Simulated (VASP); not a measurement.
Level of theory: revTPSS meta-GGA, VASP's PBE PAW potentials (set 64) (plane waves; VASP).

VASP input:

File KPOINTS:
```
Automatic mesh
0
Gamma
8 8 8
0 0 0
```

KPOINTS_OPT:
```
k-points along high-symmetry lines
10
Line-mode
Reciprocal
  0.000000   0.000000   0.000000 ! GAMMA
  0.500000   0.000000   0.500000 ! X

  0.500000   0.000000   0.500000 ! X
  0.625000   0.250000   0.625000 ! U

  0.375000   0.375000   0.750000 ! K
  0.000000   0.000000   0.000000 ! GAMMA

  0.000000   0.000000   0.000000 ! GAMMA
  0.500000   0.500000   0.500000 ! L

  0.500000   0.500000   0.500000 ! L
  0.500000   0.250000   0.750000 ! W

  0.500000   0.250000   0.750000 ! W
  0.500000   0.000000   0.500000 ! X
```

### INCAR
```
SYSTEM=NaI
PREC=Accurate; ENCUT=520; LREAL=F
LASPH=T
EDIFF=1E-7; NELM=100; ALGO=Normal
LMAXMIX=4; LMIXTAU=T
ISMEAR=-5
METAGGA=RTPSS
ISIF=2
LWAVE=F; LCHARG=F; LORBIT=11
NEDOS=601
```

POSCAR:
```
NaI
1
    0.0000000000     3.2389761170     3.2389761170
    3.2389761170     0.0000000000     3.2389761170
    3.2389761170     3.2389761170     0.0000000000
Na I
1 1
Direct
  0.0000000000   0.0000000000   1.0000000000
  0.5000000000   0.5000000000   0.5000000000
```

POTCAR, in this order: Na_pv I (PBE.64 set). Program: vasp_std.

The resulting files:

OSZICAR:
```
       N       E                     dE             d eps       ncg     rms          rms(c)
DAV:   1     0.109128155906E+03    0.10913E+03   -0.73772E+03   638   0.126E+03
DAV:   2     0.224848233495E+02   -0.86643E+02   -0.83150E+02   682   0.291E+02
DAV:   3     0.148447428896E+02   -0.76401E+01   -0.75648E+01   812   0.931E+01
DAV:   4     0.146100707139E+02   -0.23467E+00   -0.23440E+00   774   0.155E+01
DAV:   5     0.146030898753E+02   -0.69808E-02   -0.69805E-02   806   0.283E+00    0.191E+00
DAV:   6     0.131451421289E+02   -0.14579E+01   -0.35310E+00   638   0.313E+01    0.122E+00
DAV:   7     0.131588189861E+02    0.13677E-01   -0.30272E-01   728   0.926E+00    0.679E-01
DAV:   8     0.130879420029E+02   -0.70877E-01   -0.13926E-01   650   0.413E+00    0.258E-01
DAV:   9     0.130493032718E+02   -0.38639E-01   -0.77792E-03   668   0.116E+00    0.229E-01
DAV:  10     0.130572363813E+02    0.79331E-02   -0.10141E-02   677   0.148E+00    0.764E-02
DAV:  11     0.130449637431E+02   -0.12273E-01   -0.67364E-03   641   0.933E-01    0.820E-02
DAV:  12     0.130445777866E+02   -0.38596E-03   -0.58462E-04   644   0.263E-01    0.907E-02
DAV:  13     0.130445256047E+02   -0.52182E-04   -0.98274E-06   797   0.369E-02    0.109E-01
DAV:  14     0.130444575366E+02   -0.68068E-04   -0.21644E-04   638   0.157E-01    0.131E-02
DAV:  15     0.130444243866E+02   -0.33150E-04   -0.24961E-05   650   0.752E-02    0.147E-02
DAV:  16     0.130444203951E+02   -0.39915E-05   -0.48866E-06   665   0.299E-02    0.130E-02
DAV:  17     0.130444196764E+02   -0.71867E-06   -0.89103E-07   689   0.156E-02    0.806E-03
DAV:  18     0.130444197651E+02    0.88693E-07   -0.57759E-07   650   0.118E-02
   1 F= 0.13044420E+02 E0= 0.13044420E+02  d E =0.000000E+00
       N       E                     dE             ncg
       N       E                     dE             ncg
       N       E                     dE             ncg
```

File OUTCAR:
```
------------------------ aborting loop because EDIFF is reached ----------------------------------------
  FORCE on cell =-STRESS in cart. coord.  units (eV):
  Direction    XX          YY          ZZ          XY          YZ          ZX
  --------------------------------------------------------------------------------------
  Total        0.0210198      0.0210198      0.0210198      0.0000000      0.0000000      0.0000000
  in kB        0.4955479      0.4955479      0.4955479      0.0000000      0.0000000      0.0000000
  external PRESSURE =       0.4955479 kB  Pullay stress =       0.0000000 kB
  volume of cell :       67.96
      direct lattice vectors                 reciprocal lattice vectors
     0.000000000  3.238976117  3.238976117    -0.154369771  0.154369771  0.154369771
     3.238976117  0.000000000  3.238976117     0.154369771 -0.154369771  0.154369771
     3.238976117  3.238976117  0.000000000     0.154369771  0.154369771 -0.154369771
  FREE ENERGIE OF THE ION-ELECTRON SYSTEM (eV)
  ---------------------------------------------------
  free  energy   TOTEN  =        13.0444197651 eV

  energy  without entropy=       13.0444197651  energy(sigma->0) =       13.04441977

 total charge

# of ion       s       p       d       tot
------------------------------------------
    1        0.039   5.980   0.000   6.019
    2        1.473   2.856   0.002   4.331
--------------------------------------------------
tot          1.512   8.836   0.002  10.350
```
(Selected blocks of OUTCAR.)

The compound is NaI in the rock salt structure. It was relaxed first.
